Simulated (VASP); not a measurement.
# GaAs (P1) in VASP: single point with r2SCAN

Aim: the single point of GaAs with r2SCAN.

All numbers are computed with VASP 6.6.1; they aren't measurements. Logs are shortened: lines on timing, memory, paths and dates and some standing lists are left out, and cuts for length are marked.

## (1) The cell of the first run

The typed cell holds 16 atoms: a = 8.013 Å, b = 8.013 Å, c = 8.013 Å, α = 60.00°, β = 60.00°, γ = 60.00°.

## (2) Single point, r2SCAN

POSCAR

```
GaAs
1.0
    0.0000000000      5.6661701896      5.6661701896
    5.6661701896      0.0000000000      5.6661701896
    5.6661701896      5.6661701896      0.0000000000
Ga As
8 8
Direct
   -0.0084471519      0.0125073899     -0.0172246856
    0.0169711634     -0.0456732663      0.4980234277
   -0.0112528388      0.4988402052      0.0304522269
    0.0337509276      0.4895921596      0.4840669108
    0.4923905225      0.0226714863     -0.0338908811
    0.4876197515      0.0032331362      0.4957659947
    0.5109143219      0.4992436523      0.0003317055
    0.5104168959      0.5061528165      0.5211451300
    0.1126686948      0.1243416587      0.1260221589
    0.1125030627      0.1159893681      0.6154658938
    0.1298127263      0.6460755462      0.1088867753
    0.1369513223      0.5904590558      0.6640090880
    0.5939803937      0.1359073191      0.1215898882
    0.6174112113      0.1406406750      0.5978576158
    0.6088624035      0.6430149251      0.1494446816
    0.6576922993      0.6160717704      0.6365739784
```

INCAR.step1

```
ALGO = Normal
EDIFF = 1E-4
ENCUT = 520
GGA = PE
ISMEAR = -1
LASPH = T
LCHARG = F
LREAL = Auto
LWAVE = T
NBANDS = 86
NELM = 60
PREC = Accurate
SIGMA = 0.112
```

INCAR.step2

```
ALGO = Normal
EDIFF = 1E-6
ENCUT = 520
ISIF = 2
ISMEAR = -1
ISTART = 1
LASPH = T
LCHARG = F
LMIXTAU = T
LREAL = Auto
LWAVE = F
METAGGA = R2SCAN
NBANDS = 86
NELM = 60
PREC = Accurate
SIGMA = 0.112
```

KPOINTS

```
k-points
0
Gamma
  2 2 2
```

Potentials or basis: VASP PAW PBE potentials, release 64 (Ga_d, As).

The run is started by

```bash
$ cat potpaw_PBE.64/Ga_d/POTCAR potpaw_PBE.64/As/POTCAR > POTCAR
$ cp INCAR.step1 INCAR
$ mpirun -np 1 vasp_std > vasp.out
$ cp INCAR.step2 INCAR
$ mpirun -np 1 vasp_std > vasp.out
```

OUTCAR:

```text
EDIFF = 1E-6
   ENCUT = 520
   ISIF = 2
   ISMEAR = -1
   ISTART = 1
   LASPH = T
   LREAL = Auto
   METAGGA = R2SCAN
   NELM = 60
   PREC = Accurate

 ion  position               nearest neighbor table
   1  0.992  0.013  0.983-  11 2.40  10 2.41   9 2.46  13 2.60
   2  0.017  0.954  0.498-  12 2.41   9 2.46  10 2.47  14 2.64
   3  0.989  0.499  0.030-  12 2.41  11 2.42   9 2.46  15 2.49
   4  0.034  0.490  0.484-  11 2.47  10 2.47  16 2.47  12 2.54
   5  0.492  0.023  0.966-  14 2.41  13 2.43   9 2.50  15 2.52
   6  0.488  0.003  0.496-  14 2.42  13 2.45  10 2.46  16 2.56
[... 8 lines left out ...]
  15  0.609  0.643  0.149-   8 2.44   3 2.49   5 2.52   7 2.57
  16  0.658  0.616  0.637-   7 2.39   8 2.44   4 2.47   6 2.56

  LATTYP: Found a face centered cubic cell.
 ALAT       =    11.3323403792

  Lattice vectors:

 A1 = (   0.0000000000,   5.6661701896,   5.6661701896)
 A2 = (   5.6661701896,   0.0000000000,   5.6661701896)
 A3 = (   5.6661701896,   5.6661701896,   0.0000000000)

Analysis of symmetry for initial positions (statically):
=====================================================================
 Subroutine PRICEL returns:
 Original cell was already a primitive cell.

 Routine SETGRP: Setting up the symmetry group for a
 face centered cubic supercell.

 Subroutine GETGRP returns: Found  1 space group operations
 (whereof  1 operations were pure point group operations)
 out of a pool of 48 trial point group operations.

The static configuration has the point symmetry C_1 .

Analysis of symmetry for dynamics (positions and initial velocities):
=====================================================================
 Subroutine PRICEL returns:
 Original cell was already a primitive cell.

 Routine SETGRP: Setting up the symmetry group for a
 face centered cubic supercell.

 Subroutine GETGRP returns: Found  1 space group operations
 (whereof  1 operations were pure point group operations)
 out of a pool of 48 trial point group operations.

The dynamic configuration has the point symmetry C_1 .

 Subroutine INISYM returns: Found  1 space group operations
 (whereof  1 operations are pure point group operations),
 and found     1 'primitive' translations

----------------------------------------------------------------------------------------

                                     Primitive cell

  volume of cell :     363.8303

  direct lattice vectors                    reciprocal lattice vectors
     0.000000000  5.666170190  5.666170190    -0.088243025  0.088243025  0.088243025
     5.666170190  0.000000000  5.666170190     0.088243025 -0.088243025  0.088243025
     5.666170190  5.666170190  0.000000000     0.088243025  0.088243025 -0.088243025

  length of vectors
     8.013174729  8.013174729  8.013174729     0.152841403  0.152841403  0.152841403

  position of ions in fractional coordinates (direct lattice)
     0.991552848  0.012507390  0.982775314
     0.016971163  0.954326734  0.498023428
     0.988747161  0.498840205  0.030452227
     0.033750928  0.489592160  0.484066911
     0.492390523  0.022671486  0.966109119
     0.487619751  0.003233136  0.495765995
[... 8 lines left out ...]
     0.608862403  0.643014925  0.149444682
     0.657692299  0.616071770  0.636573978

  ion indices of the primitive-cell ions
   primitive index   ion index
                 1           1
                 2           2
                 3           3
                 4           4
                 5           5
                 6           6
[... 8 lines left out ...]
                15          15
                16          16

----------------------------------------------------------------------------------------

 KPOINTS: k-points

Automatic generation of k-mesh.
 Grid dimensions read from file:
 generate k-points for:    2    2    2

 Generating k-lattice:

  Cartesian coordinates                     Fractional coordinates (reciprocal lattice)
    -0.044121513  0.044121513  0.044121513     0.500000000  0.000000000  0.000000000
     0.044121513 -0.044121513  0.044121513     0.000000000  0.500000000  0.000000000
     0.044121513  0.044121513 -0.044121513     0.000000000  0.000000000  0.500000000

  Length of vectors
     0.076420702  0.076420702  0.076420702

  Shift w.r.t. Gamma in fractional coordinates (k-lattice)
     0.000000000  0.000000000  0.000000000

 Subroutine IBZKPT returns following result:
 ===========================================

 Found      8 irreducible k-points:

 Following reciprocal coordinates:
            Coordinates               Weight
  0.000000  0.000000  0.000000      1.000000
  0.500000  0.000000  0.000000      1.000000
  0.000000  0.500000  0.000000      1.000000
  0.000000  0.000000  0.500000      1.000000
  0.500000  0.500000  0.500000      1.000000
  0.500000  0.500000  0.000000      1.000000
  0.000000  0.500000  0.500000      1.000000
  0.500000  0.000000  0.500000      1.000000
   k-points           NKPTS =      8   k-points in BZ     NKDIM =      8   number of bands    NBANDS=     86
   number of dos      NEDOS =    301   number of ions     NIONS =     16
   total plane-waves  NPLWV = 216000
   dimension x,y,z NGX =    60 NGY =   60 NGZ =   60
   dimension x,y,z NGXF=   120 NGYF=  120 NGZF=  120
   ions per type =               8   8
   NGX,Y,Z   is equivalent  to a cutoff of  12.45, 12.45, 12.45 a.u.
   NGXF,Y,Z  is equivalent  to a cutoff of  24.90, 24.90, 24.90 a.u.
 SYSTEM =  unknown system
   PREC   = accura    normal or accurate (medium, high low for compatibility)
   ISTART =      1    job   : 0-new  1-cont  2-samecut
   ICHARG =      0    charge: 1-file 2-atom 10-const
   ISPIN  =      1    spin polarized calculation?
   LNONCOLLINEAR =      F non collinear calculations
   LSORBIT =      F    spin-orbit coupling
   LASPH  =      T    aspherical Exc in radial PAW
   ENCUT  =  520.0 eV  38.22 Ry    6.18 a.u.  14.90 14.90 14.90*2*pi/ulx,y,z
   NELM   =     60;   NELMIN=  2; NELMDL=  0     # of ELM steps
   EDIFF  = 0.1E-05   stopping-criterion for ELM
   LREAL  =      T    real-space projection
   EDIFFG = 0.1E-04   stopping-criterion for IOM
   NSW    =      0    number of steps for IOM
   IBRION =     -1    ionic relax: 0-MD 1-quasi-New 2-CG
   NFREE  =      0    steps in history (QN), initial steepest desc. (CG)
   ISIF   =      2    stress and relaxation
   ISYM   =      2    0-nonsym 1-usesym 2-fastsym
   POTIM  = 0.5000    time-step for ionic-motion
   TEBEG  =    0.0;   TEEND  =   0.0 temperature during run
   PSTRESS=    0.0 pullay stress
   NELECT =     144.0000    total number of electrons
   NUPDOWN=      -1.0000    fix difference up-down
   EMIN   =  10.00;   EMAX   =-10.00  energy-range for DOS
   EFERMI =   0.00;   METHOD = LEGACY
   ISMEAR =    -1;   SIGMA  =   0.11  broadening in eV -4-tet -1-fermi 0-gaus
   EFERMI_NEDOS =   21; number of points for ismear=-14 and -15
   IALGO  =     38    algorithm
   IMIX   =      4    mixing-type and parameters
     AMIX     =   0.40;   BMIX     =  1.00
     AMIX_MAG =   1.60;   BMIX_MAG =  1.00
  volume/ion in A,a.u.               =      22.74       153.45
  Fermi-wavevector in a.u.,A,eV,Ry     =   1.201977  2.271407 19.656990  1.444748
  Thomas-Fermi vector in A             =   2.337771
   LORBIT       =      0    0 simple, 1 ext, 2 COOP (PROOUT), +10 PAW based schemes
   METAGGA = R2SCAN    functional components
   LHFCALC =     F    Hartree Fock is set to
   AEXX    =    0.0000 exact exchange contribution
   IVDW    =     0    specifies the selected vdW correction
   LEPSILON=     F    determine dielectric tensor
   LRPA    =     F    only Hartree local field effects (RPA)
 non-spin polarized calculation
  energy-cutoff  :      520.00
  volume of cell :      363.83
 maximum number of plane-waves:      9841
 NGX is ok and might be reduce to    60
   NGX = 29   NGY = 29   NGZ = 29

 number of electron     143.9999999 magnetization

 Free energy of the ion-electron system (eV)
  ---------------------------------------------------
  ext. energy  EPLUGINS =         0.00000000
  ---------------------------------------------------
  free energy    TOTEN  =      -214.31139382 eV

  energy without entropy =     -214.29756725  energy(sigma->0) =     -214.30448053

 E-fermi :   4.1453     XC(G=0): -10.2229

 val. band max:        3.7907180025   @ k =   0.0000   0.0000   0.0000
 cond. band min:       4.4818732627   @ k =   0.0000   0.0000   0.0000
 fundamental gap:      0.6911552601
 Fermi energy:         4.1452711883

 k-point     1 :       0.0000    0.0000    0.0000
  band No.  band energies     occupation
      1     -11.7892      2.00000
      2     -11.7869      2.00000
      3     -11.7766      2.00000
      4     -11.7273      2.00000
      5     -11.7243      2.00000
      6     -11.7051      2.00000
[... 76 lines left out ...]
     83       5.7209      0.00000
     84       7.5854      0.00000

 k-point     2 :       0.5000    0.0000    0.0000
  band No.  band energies     occupation
      1     -11.7848      2.00000
      2     -11.7813      2.00000
      3     -11.7686      2.00000
      4     -11.7281      2.00000
      5     -11.7191      2.00000
      6     -11.6972      2.00000
[... 511 lines left out ...]
     83       8.6244      0.00000
     84       8.8584      0.00000

 k-point     8 :       0.5000    0.0000    0.5000
  band No.  band energies     occupation
      1     -11.7859      2.00000
      2     -11.7849      2.00000
      3     -11.7527      2.00000
      4     -11.7266      2.00000
      5     -11.7198      2.00000
      6     -11.7141      2.00000
[... 76 lines left out ...]
     83       8.6584      0.00000
     84       8.7876      0.00000
 [bands above 84 left out]

------------------------ aborting loop because EDIFF is reached ----------------------------------------

  FORCE on cell =-STRESS in cart. coord.  units (eV):
  Direction    XX          YY          ZZ          XY          YZ          ZX
  --------------------------------------------------------------------------------------
  -------------------------------------------------------------------------------------
  Total        0.6269567     -0.6747978      1.0812423      1.2574941     -1.7596999      0.2644173
  in kB        2.7608911     -2.9715660      4.7614013      5.5375504     -7.7490837      1.1643984
  external PRESSURE =       1.5169088 kB  Pullay stress =       0.0000000 kB

 VOLUME and BASIS-vectors are now :
 -----------------------------------------------------------------------------
  energy-cutoff  :      520.00
  volume of cell :      363.83
      direct lattice vectors                 reciprocal lattice vectors
     0.000000000  5.666170190  5.666170190    -0.088243025  0.088243025  0.088243025
     5.666170190  0.000000000  5.666170190     0.088243025 -0.088243025  0.088243025
     5.666170190  5.666170190  0.000000000     0.088243025  0.088243025 -0.088243025

 POSITION                                       TOTAL-FORCE (eV/Angst)
 -----------------------------------------------------------------------------------
      5.63944     11.18688      5.68918         0.923108     -0.337489     -0.364915
      8.22926      2.91805      5.50354         0.875075     -0.784337      0.017716
      2.99906      5.77496      8.42892         0.248742     -0.195547     -0.556067
      5.51692      2.93404      2.96535         0.376145      0.088255     -0.084703
      5.60260      8.26411      2.91843         0.206749      0.346940     -0.687177
      2.82741      5.57203      2.78126        -0.285742      0.178704     -0.332473
[... 8 lines left out ...]
      4.49021      4.29670      7.09335        -0.810357     -0.515884      0.159108
      7.09770      7.33353      7.21736         0.055397     -0.943194      0.393220
 -----------------------------------------------------------------------------------
    total drift:                                0.026043     -0.020219     -0.011126

  FREE ENERGIE OF THE ION-ELECTRON SYSTEM (eV)
  ---------------------------------------------------
  free  energy   TOTEN  =      -214.3113938209 eV

  energy  without entropy=     -214.2975672457  energy(sigma->0) =     -214.30448053
```

Wall time 14 min (1 thread of AMD EPYC 9R45 (Zen 5), shared host); peak memory 0.59 GiB.

What came out:

```
Free energy            : -214.3114 eV
Pressure               : 0.2 GPa
Largest force          : 1.177 eV/Å
Band gap on the k mesh : 0.69 eV
```

Forces in eV/Å, atoms in the order of the input:
```
Ga   0.923 -0.337 -0.365
Ga   0.875 -0.784  0.018
Ga   0.249 -0.196 -0.556
Ga   0.376  0.088 -0.085
Ga   0.207  0.347 -0.687
Ga  -0.286  0.179 -0.332
Ga   0.951  0.301  0.098
Ga  -0.029 -0.166  0.005
As  -0.287  0.075  0.088
As  -0.163  0.120  0.445
As  -0.173  0.817 -0.264
As  -0.748 -0.763  0.229
As  -0.574  0.781  0.592
As  -0.566  0.998  0.263
As  -0.810 -0.516  0.159
As   0.055 -0.943  0.393
```

Caveat: the k points lie up to 0.48 Å⁻¹ apart; semilocal functionals underestimate gaps, and a narrow one can read as zero; the PAW data sets were made with another functional, which shifts forces and pressure a little.
